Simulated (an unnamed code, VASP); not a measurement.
# SbAs: VASP beside the unnamed code, part 2 of 2

Aim: how closely do two programs agree when they are given the same cell, functional and k mesh? The cell is generated by rule, not measured, and may not be a known phase. The cell is taken from a series of runs on this material, whose earlier steps may have relaxed, scaled, displaced or heated it; both programs get it as it stands.

VASP 6.6.1 and the unnamed code.

So far: The structure; the unnamed code: zone-centre phonons, LDA.

### 3. VASP: zone-centre phonons, LDA

Level of this step: LDA; plane waves and PAW (Sb, As); invented cell (VASP).

The same cell, functional (in two slightly different forms), mesh and smearing now go to VASP, with its own data sets.

Lines of VASP's logs that name or quote its potential files are left out.

Contents of INCAR:

```
SYSTEM = SbAs
PREC = Accurate
ENCUT = 500
EDIFF = 1E-08
NELM = 120
ISMEAR = 1
SIGMA = 0.2
LREAL = .FALSE.
ALGO = Normal
GGA = PW92
NBANDS = 16
LORBIT = 11
LWAVE = .FALSE.
LCHARG = .FALSE.
ISIF = 2
IBRION = 8
LASPH = .TRUE.
GGA_COMPAT = .FALSE.
KPAR = 2
```

Contents of POSCAR:

```
SbAs
1.0
    4.8253910286      0.0000000000      0.0000000000
   -2.4126955143      4.1789112139      0.0000000000
    0.0000000000      0.0000000000      5.9501402880
Sb As
2 2
Direct
    0.3333333334      0.6666666668      0.2718741205
    0.6666666668      0.3333333334      0.7718741205
    0.6666666668      0.3333333334      0.2187975307
    0.3333333334      0.6666666668      0.7187975307
```

Contents of KPOINTS:

```
Automatic mesh
0
Gamma
12 12 8
0 0 0
```

PAW data sets: Sb and As (LDA family, release 64).

On the command line:

```bash
mpirun -np 2 vasp_std
```

Numbers of over 12 decimals in the logs are rounded to 6 here.

What it wrote:

```text
[banner, memory and clock lines left out]
running    2 mpi-ranks, on    1 nodes
 distrk:  each k-point on    1 cores,    2 groups
 distr:  one band on    1 cores,    1 groups

 POSCAR found type information on POSCAR SbAs
 POSCAR found :  2 types and       4 ions
|                                                                             |
|               ----> ADVICE to this user running VASP <----                  |
|                                                                             |
|     You enforced a specific xc type in the INCAR file but a different       |
|     [... a line on the potential file left out ...]
|     I HOPE YOU KNOW WHAT YOU ARE DOING!                                     |
|                                                                             |

 LDA part: xc-table for (Slater(with rela. corr.)+PW92), standard interpolation
 POSCAR, INCAR and KPOINTS ok, starting setup
 FFT: planning ... GRIDC
 FFT: planning ... GRID_SOFT
 FFT: planning ... GRID
 WAVECAR not read
 entering main loop
       N       E                     dE             d eps       ncg     rms          rms(c)
DAV:   1     0.930431365313E+02    0.93043E+02   -0.70315E+03  3040   0.968E+02
DAV:   2    -0.122359808733E+02   -0.10528E+03   -0.10205E+03  4144   0.162E+02
DAV:   3    -0.197114209346E+02   -0.74754E+01   -0.74184E+01  4032   0.492E+01
DAV:   4    -0.198070454715E+02   -0.95625E-01   -0.95578E-01  3552   0.648E+00
DAV:   5    -0.198085191402E+02   -0.14737E-02   -0.14736E-02  4016   0.843E-01    0.484E+00
DAV:   6    -0.196151161013E+02    0.19340E+00   -0.38789E-01  3656   0.264E+00    0.301E+00
DAV:   7    -0.195907424966E+02    0.24374E-01   -0.80718E-02  3736   0.138E+00    0.901E-01
DAV:   8    -0.195857181842E+02    0.50243E-02   -0.75981E-03  3808   0.451E-01    0.178E-01
DAV:   9    -0.195855271306E+02    0.19105E-03   -0.14150E-03  3752   0.219E-01    0.755E-02
DAV:  10    -0.195855370638E+02   -0.99332E-05   -0.62906E-05  3672   0.457E-02    0.378E-02
DAV:  11    -0.195855495100E+02   -0.12446E-04   -0.33069E-05  3696   0.266E-02    0.666E-03
DAV:  12    -0.195855479739E+02    0.15361E-05   -0.60415E-06  3632   0.136E-02    0.476E-03
DAV:  13    -0.195855480433E+02   -0.69440E-07   -0.10641E-06  3776   0.511E-03    0.120E-03
DAV:  14    -0.195855480513E+02   -0.79712E-08   -0.28194E-08  3808   0.950E-04
   1 F= -.19585548E+02 E0= -.19586380E+02  d E =0.249549E-02
 Linear response reoptimize wavefunctions to high precision
DAV:   1    -0.195855480526E+02   -0.12890E-08   -0.11167E-08  3768   0.459E-04
DAV:   2    -0.195855480527E+02   -0.81286E-10   -0.80973E-10  2144   0.172E-04
 Linear response DOF=           4
 Linear response progress:
  Degree of freedom:   1/  4
       N       E                     dE             d eps       ncg     rms          rms(c)
RMM:   1    -0.290158703242E-01   -0.29016E-01    0.65833E-03 36143   0.125E+00
RMM:   2    -0.273309671102E-01    0.16849E-02   -0.27658E-03 29660   0.279E-01    0.458E-02
RMM:   3    -0.272791259174E-01    0.51841E-04   -0.12361E-04 31543   0.468E-02    0.259E-02
RMM:   4    -0.272375425817E-01    0.41583E-04   -0.34421E-05 31393   0.161E-02    0.312E-03
RMM:   5    -0.272363470793E-01    0.11955E-05   -0.24385E-08 32417   0.337E-03    0.986E-04
RMM:   6    -0.272381266907E-01   -0.17796E-05    0.25522E-06 31250   0.107E-03    0.310E-04
RMM:   7    -0.272382618740E-01   -0.13518E-06   -0.24560E-07 33203   0.284E-04    0.898E-05
RMM:   8    -0.272381604544E-01    0.10142E-06   -0.23801E-07 32829   0.906E-05    0.177E-05
RMM:   9    -0.272381839238E-01   -0.23469E-07   -0.12905E-07 33349   0.285E-05    0.407E-06
RMM:  10    -0.272381787203E-01    0.52035E-08   -0.35920E-08 33082   0.121E-05    0.161E-06
 first order change of Fermi-energy  -0.57336E-06
 force on displaced ion       1 direction 1 :  -2.683   0.002   0.000
 Linear response progress:
  Degree of freedom:   2/  4
       N       E                     dE             d eps       ncg     rms          rms(c)
RMM:   1    -0.322598396993E-01   -0.32260E-01    0.19994E-02  7509   0.123E+00
RMM:   2    -0.309840138399E-01    0.12758E-02   -0.25627E-03  6750   0.270E-01    0.564E-02
RMM:   3    -0.308701403259E-01    0.11387E-03   -0.11643E-04  6952   0.541E-02    0.319E-02
RMM:   4    -0.307838882522E-01    0.86252E-04   -0.12885E-05  7021   0.195E-02    0.116E-02
RMM:   5    -0.307625186479E-01    0.21370E-04   -0.11101E-06  7121   0.669E-03    0.279E-03
RMM:   6    -0.307631542223E-01   -0.63557E-06   -0.77692E-07  7198   0.175E-03    0.813E-04
RMM:   7    -0.307637499152E-01   -0.59569E-06   -0.51511E-07  7139   0.523E-04    0.175E-04
RMM:   8    -0.307636712644E-01    0.78651E-07    0.29097E-08  7249   0.177E-04    0.588E-05
RMM:   9    -0.307636016454E-01    0.69619E-07    0.55868E-08  7254   0.570E-05    0.207E-05
RMM:  10    -0.307636092481E-01   -0.76027E-08    0.85105E-09  7374   0.304E-05    0.592E-06
 first order change of Fermi-energy  -0.11554E+00
 force on displaced ion       1 direction 3 :   0.000  -0.000  -6.592
 Linear response progress:
  Degree of freedom:   3/  4
       N       E                     dE             d eps       ncg     rms          rms(c)
RMM:   1    -0.475688545561E-01   -0.47569E-01    0.60465E-02 43565   0.113E+00
RMM:   2    -0.464264053235E-01    0.11424E-02   -0.22834E-03 29490   0.259E-01    0.501E-02
RMM:   3    -0.464902270033E-01   -0.63822E-04   -0.70275E-05 31470   0.447E-02    0.273E-02
RMM:   4    -0.465759780167E-01   -0.85751E-04    0.70336E-06 31075   0.218E-02    0.382E-03
RMM:   5    -0.465827044728E-01   -0.67265E-05    0.19664E-06 32566   0.454E-03    0.128E-03
RMM:   6    -0.465801332602E-01    0.25712E-05   -0.24486E-07 32434   0.103E-03    0.484E-04
RMM:   7    -0.465805626694E-01   -0.42941E-06    0.62392E-07 33062   0.314E-04    0.996E-05
RMM:   8    -0.465807413786E-01   -0.17871E-06    0.21720E-07 32924   0.101E-04    0.255E-05
RMM:   9    -0.465806914129E-01    0.49966E-07    0.28611E-08 33231   0.352E-05    0.443E-06
RMM:  10    -0.465807068464E-01   -0.15433E-07    0.15673E-08 33728   0.152E-05    0.142E-06
RMM:  11    -0.465807062398E-01    0.60658E-09    0.52043E-09 30047   0.102E-05    0.470E-07
 first order change of Fermi-energy  -0.16315E-05
 force on displaced ion       3 direction 1 :  -2.876  -0.002  -0.000
 Linear response progress:
  Degree of freedom:   4/  4
       N       E                     dE             d eps       ncg     rms          rms(c)
RMM:   1    -0.522333981664E-01   -0.52233E-01    0.60652E-02  9515   0.110E+00
RMM:   2    -0.503478250194E-01    0.18856E-02   -0.22959E-03  6618   0.249E-01    0.620E-02
RMM:   3    -0.503257346514E-01    0.22090E-04   -0.11749E-04  6992   0.508E-02    0.336E-02
RMM:   4    -0.503428258175E-01   -0.17091E-04   -0.14838E-05  7085   0.178E-02    0.123E-02
RMM:   5    -0.503618592407E-01   -0.19033E-04    0.95347E-07  7087   0.716E-03    0.211E-03
RMM:   6    -0.503617569579E-01    0.10228E-06    0.13837E-06  7199   0.162E-03    0.573E-04
RMM:   7    -0.503616670132E-01    0.89945E-07    0.16027E-07  7291   0.416E-04    0.122E-04
RMM:   8    -0.503614441333E-01    0.22288E-06   -0.91172E-09  7338   0.105E-04    0.454E-05
RMM:   9    -0.503614358339E-01    0.82994E-08   -0.89032E-09  7395   0.479E-05    0.111E-05
 first order change of Fermi-energy   0.11564E+00
 force on displaced ion       3 direction 3 :  -0.000  -0.000  -6.773
 Linear response finished
```

OUTCAR, selected parts (step 3):

```text
ion  position               nearest neighbor table
   1  0.333  0.667  0.272-   4 2.66   3 2.80   3 2.80   3 2.80   4 3.29
   2  0.667  0.333  0.772-   3 2.66   4 2.80   4 2.80   4 2.80   3 3.29
   3  0.667  0.333  0.219-   2 2.66   1 2.80   1 2.80   1 2.80   2 3.29
   4  0.333  0.667  0.719-   1 2.66   2 2.80   2 2.80   2 2.80   1 3.29

  LATTYP: Found a hexagonal cell.
 ALAT       =     4.8253910286
 C/A-ratio  =     1.2330897647

 Subroutine GETGRP returns: Found 12 space group operations
 (whereof  6 operations were pure point group operations)

The static configuration has the point symmetry C_3v.
 The point group associated with its full space group is C_6v.

 Found     95 irreducible k-points:

   k-points           NKPTS =     95   k-points in BZ     NKDIM =     95   number of bands    NBANDS=     16

   dimension x,y,z NGX =    36 NGY =   36 NGZ =   48
   dimension x,y,z NGXF=    72 NGYF=   72 NGZF=   96

   ENCUT  =  500.0 eV  36.75 Ry    6.06 a.u.   8.80  8.80 10.85*2*pi/ulx,y,z

   NELECT =      20.0000    total number of electrons

 k-points in reciprocal lattice and weights: Automatic mesh
   0.00000000  0.00000000  0.00000000       0.001
   0.08333333  0.00000000  0.00000000       0.005
   0.16666667  0.00000000  0.00000000       0.005
   0.25000000  0.00000000  0.00000000       0.005
   0.33333333  0.00000000  0.00000000       0.005
   0.41666667  0.00000000  0.00000000       0.005
   0.50000000  0.00000000  0.00000000       0.003
   0.08333333  0.08333333  0.00000000       0.005
   0.16666667  0.08333333  0.00000000       0.010
[...]
0.33333333  0.25000000  0.50000000       0.010
   0.33333333  0.33333333  0.50000000       0.002

 average (electrostatic) potential at core
       1 -89.0805       2 -89.0805       3 -53.4412       4 -53.4412

  Total        0.1478433      0.1478433      0.1897708      0.0000000      0.0000000      0.0000000
  in kB        1.9741920      1.9741920      2.5340615      0.0000000      0.0000000      0.0000000
  external PRESSURE =       2.1608152 kB  Pullay stress =       0.0000000 kB

  energy-cutoff  :      500.00
  volume of cell :      119.98
      direct lattice vectors                 reciprocal lattice vectors
     4.825391029  0.000000000  0.000000000     0.207237091  0.119648390  0.000000000
    -2.412695514  4.178911214  0.000000000     0.000000000  0.239296781  0.000000000
     0.000000000  0.000000000  5.950140288     0.000000000  0.000000000  0.168063264

 POSITION                                       TOTAL-FORCE (eV/Angst)
 -----------------------------------------------------------------------------------
      0.00000      2.78594      1.61769        -0.000000      0.000000     -0.039111
      2.41270      1.39297      4.59276         0.000000      0.000000     -0.039111
      2.41270      1.39297      1.30188         0.000000      0.000000      0.039111
      0.00000      2.78594      4.27695        -0.000000      0.000000      0.039111
 -----------------------------------------------------------------------------------
    total drift:                                0.000000     -0.000000     -0.000995

 Eigenvectors and eigenvalues of the dynamical matrix
 ----------------------------------------------------

   1 f  =    5.982650 THz    37.590101 2PiTHz  199.559738 cm-1    24.742243 meV
             X         Y         Z           dx          dy          dz
      0.000000  2.785941  1.617689    -0.000000   -0.000000   -0.379991
      2.412696  1.392970  4.592759    -0.000000   -0.000000    0.379991
      2.412696  1.392970  1.301876     0.000000    0.000000   -0.596328
      0.000000  2.785941  4.276946     0.000000    0.000000    0.596328

   2 f  =    5.129131 THz    32.227278 2PiTHz  171.089383 cm-1    21.212370 meV
             X         Y         Z           dx          dy          dz
      0.000000  2.785941  1.617689    -0.000000   -0.000000    0.436929
      2.412696  1.392970  4.592759    -0.000000   -0.000000    0.436929
      2.412696  1.392970  1.301876     0.000000    0.000000   -0.555961
      0.000000  2.785941  4.276946     0.000000    0.000000   -0.555961

   3 f  =    4.662866 THz    29.297649 2PiTHz  155.536458 cm-1    19.284054 meV
             X         Y         Z           dx          dy          dz
      0.000000  2.785941  1.617689    -0.436702   -0.000000   -0.000000
      2.412696  1.392970  4.592759    -0.436702   -0.000000   -0.000000
      2.412696  1.392970  1.301876     0.556140    0.000000    0.000000
      0.000000  2.785941  4.276946     0.556140    0.000000    0.000000

   4 f  =    4.662866 THz    29.297649 2PiTHz  155.536458 cm-1    19.284054 meV
             X         Y         Z           dx          dy          dz
      0.000000  2.785941  1.617689    -0.000000    0.436702   -0.000000
      2.412696  1.392970  4.592759    -0.000000    0.436702    0.000000
      2.412696  1.392970  1.301876     0.000000   -0.556140    0.000000
      0.000000  2.785941  4.276946     0.000000   -0.556140    0.000000

   5 f  =    2.924733 THz    18.376641 2PiTHz   97.558600 cm-1    12.095719 meV
             X         Y         Z           dx          dy          dz
      0.000000  2.785941  1.617689     0.000000    0.000000    0.596328
      2.412696  1.392970  4.592759    -0.000000   -0.000000   -0.596328
      2.412696  1.392970  1.301876    -0.000000   -0.000000   -0.379991
      0.000000  2.785941  4.276946     0.000000    0.000000    0.379991

   6 f  =    2.677041 THz    16.820343 2PiTHz   89.296465 cm-1    11.071346 meV
             X         Y         Z           dx          dy          dz
      0.000000  2.785941  1.617689    -0.376343    0.000007    0.000000
      2.412696  1.392970  4.592759     0.376343   -0.000007   -0.000000
      2.412696  1.392970  1.301876     0.598637   -0.000011   -0.000000
      0.000000  2.785941  4.276946    -0.598637    0.000011    0.000000

   7 f  =    2.677041 THz    16.820343 2PiTHz   89.296465 cm-1    11.071346 meV
             X         Y         Z           dx          dy          dz
      0.000000  2.785941  1.617689    -0.000007   -0.376343    0.000000
      2.412696  1.392970  4.592759     0.000007    0.376343   -0.000000
      2.412696  1.392970  1.301876     0.000011    0.598637   -0.000000
      0.000000  2.785941  4.276946    -0.000011   -0.598637    0.000000

   8 f  =    0.792782 THz     4.981196 2PiTHz   26.444360 cm-1     3.278681 meV
             X         Y         Z           dx          dy          dz
      0.000000  2.785941  1.617689    -0.598637    0.000007   -0.000000
      2.412696  1.392970  4.592759     0.598637   -0.000007    0.000000
      2.412696  1.392970  1.301876    -0.376343    0.000005    0.000000
      0.000000  2.785941  4.276946     0.376343   -0.000005   -0.000000

   9 f  =    0.792782 THz     4.981196 2PiTHz   26.444360 cm-1     3.278681 meV
             X         Y         Z           dx          dy          dz
      0.000000  2.785941  1.617689     0.000007    0.598637    0.000000
      2.412696  1.392970  4.592759    -0.000007   -0.598637    0.000000
      2.412696  1.392970  1.301876     0.000005    0.376343    0.000000
      0.000000  2.785941  4.276946    -0.000005   -0.376343    0.000000

  10 f/i=    0.002250 THz     0.014136 2PiTHz    0.075048 cm-1     0.009305 meV
             X         Y         Z           dx          dy          dz
      0.000000  2.785941  1.617689     0.228277    0.507130   -0.000000
      2.412696  1.392970  4.592759     0.228277    0.507130   -0.000000
      2.412696  1.392970  1.301876     0.179252    0.398218   -0.000000
      0.000000  2.785941  4.276946     0.179252    0.398218   -0.000000

  11 f/i=    0.002250 THz     0.014136 2PiTHz    0.075048 cm-1     0.009305 meV
             X         Y         Z           dx          dy          dz
      0.000000  2.785941  1.617689    -0.507130    0.228277   -0.000000
      2.412696  1.392970  4.592759    -0.507130    0.228277   -0.000000
      2.412696  1.392970  1.301876    -0.398218    0.179252   -0.000000
      0.000000  2.785941  4.276946    -0.398218    0.179252   -0.000000

  12 f/i=    0.004570 THz     0.028715 2PiTHz    0.152445 cm-1     0.018901 meV
             X         Y         Z           dx          dy          dz
      0.000000  2.785941  1.617689    -0.000000   -0.000000   -0.555961
      2.412696  1.392970  4.592759    -0.000000   -0.000000   -0.555961
      2.412696  1.392970  1.301876    -0.000000   -0.000000   -0.436929
      0.000000  2.785941  4.276946    -0.000000   -0.000000   -0.436929

 ELASTIC MODULI CONTR FROM IONIC RELAXATION (kBar)
 Direction    XX          YY          ZZ          XY          YZ          ZX
 --------------------------------------------------------------------------------
 XX         -77.5183     77.4808      3.7210     -0.0000     -0.0000      0.0000
 YY          77.4808    -77.5183      3.7210      0.0000      0.0000     -0.0000
 ZZ           3.7210      3.7210   -739.7115      0.0000      0.0000      0.0000
 XY          -0.0000      0.0000      0.0000    -77.4995      0.0000     -0.0000
 YZ          -0.0000     -0.0000      0.0000      0.0000     -6.4053     -0.0000
 ZX           0.0000     -0.0000      0.0000      0.0000     -0.0000     -9.7166
 --------------------------------------------------------------------------------
```

### 4. Side by side

Known differences besides the potentials themselves: the data sets hold 60 valence electrons in the unnamed code (on its default PAW (the set named soft_2) files) and 20 in VASP; the cutoff is 420 eV in the unnamed code and 500 eV in VASP; VASP's log shows a relativistic correction to its local exchange, the unnamed code's none. Total energies have different zeros and are not compared.

Compared:

```csv
quantity,unnamed code,VASP,difference
optical mode 1 to 2 (cm⁻¹),27.2,26.4,+0.8
optical mode 3 to 4 (cm⁻¹),84.4,89.3,-5.49 %
optical mode 5 (cm⁻¹),97.0,97.6,-0.58 %
optical mode 6 to 7 (cm⁻¹),153.5,155.5,-1.31 %
optical mode 8 (cm⁻¹),167.6,171.1,-2.06 %
optical mode 9 (cm⁻¹),195.7,199.6,-1.96 %
```

Modes are paired by rising frequency, not by their patterns, so a pair may set unlike modes beside each other; they are those without the splitting of longitudinal modes.

### 5. Results

```json
{"r.m.s. difference of the optical zone-centre modes, each program's sorted by frequency (zone-centre phonons, LDA)": "3.1 cm⁻¹", "difference in optical mode 3 to 4 (zone-centre phonons, LDA)": "-5.5 %"}
```

In words: The r.m.s. difference of the optical zone-centre modes, each program's sorted by frequency is 3.1 cm⁻¹ (zone-centre phonons, LDA). The data sets hold unlike numbers of valence electrons (60 in the unnamed code and 20 in VASP), so part of the differences may come from the potentials. Among the rows given in per cent, the largest difference of the zone-centre phonons, LDA pair is in optical mode 3 to 4, -5.5 %. Such differences can come from data sets, numerical settings and the points named under the comparisons, not from the functional's error against experiment.

[Lines on the potential files, build, host, timing and source positions are cut from VASP's logs without a mark.]

[Logs are printed without paths, hosts, clocks, repeated set-up lines and the standing remarks that a program may print on its own settings, such as how far it seeks lower states.]

[Hosts, paths, dates, database ids (printed as entryN), source tags and the programs' standing remarks are cut or masked in the printed files.]

[VASP runs that did not converge can be left out without a line of their own.]
